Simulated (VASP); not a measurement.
A convergence study with VASP on Ru (space group no. 194 when undisturbed): a few settings are varied, all else stays as given below, so the limit is that of these other settings. One atom is moved off its site, so that forces are finite.

```yaml
crystal:
  lattice:
    - [1.35093, -2.33989, 0.00000]
    - [1.35093, 2.33989, 0.00000]
    - [0.00000, 0.00000, 4.26716]
  atoms:
    - { symbol: Ru, position: [0.33333, 0.66667, 0.26172] }
    - { symbol: Ru, position: [0.66667, 0.33333, 0.75000] }
```

Computed with PBE GGA, VASP's PBE PAW potentials (set 64) (plane waves; VASP). The last row used: 300 eV cut-off, 22×22×12 Γ-centred mesh shifted by (0.5, 0.5, 0.5), Fermi-Dirac smearing of 0.10 eV, potentials Ru_pv.

| setting | E (eV/atom) | pressure (GPa) | largest force (eV/Å) | irreducible k-points |
|---|---|---|---|---|
| 2×2×2 mesh | -9.1334 | 10.41 | 0.135 | 3 |
| 3×3×2 mesh | -9.2603 | 6.22 | 0.468 | 6 |
| 4×4×2 mesh | -9.0885 | 9.49 | 0.522 | 10 |
| 5×5×3 mesh | -9.2324 | 6.62 | 0.557 | 24 |
| 6×6×4 mesh | -9.2424 | 6.06 | 0.738 | 42 |
| 7×7×4 mesh | -9.2338 | 6.35 | 0.725 | 56 |
| 8×8×5 mesh | -9.2160 | 6.63 | 0.622 | 92 |
| 9×9×5 mesh | -9.2147 | 6.70 | 0.640 | 115 |
| 10×10×6 mesh | -9.2321 | 6.42 | 0.670 | 165 |
| 11×11×6 mesh | -9.2300 | 6.44 | 0.646 | 198 |
| 12×12×7 mesh | -9.2259 | 6.49 | 0.661 | 276 |
| 13×13×8 mesh | -9.2278 | 6.47 | 0.669 | 364 |
| 15×15×8 mesh | -9.2263 | 6.50 | 0.653 | 480 |
| 16×16×9 mesh | -9.2267 | 6.51 | 0.663 | 616 |
| 18×18×10 mesh | -9.2281 | 6.46 | 0.659 | 855 |
| 20×20×11 mesh | -9.2278 | 6.46 | 0.663 | 1160 |
| 22×22×12 mesh | -9.2269 | 6.49 | 0.662 | 1518 |

All meshes carry the same half shift, which in the plane breaks the threefold symmetry of the hexagonal lattice. On the coarsest meshes the values jump irregularly and are far from converged.

Left out are rungs that failed or repeat a setting and relaxations that didn't move; long series are thinned to 24 rows.

The structure is a typed Ru crystal (space group no. 194). The cell was not relaxed at this level, it is distorted from the ideal structure.
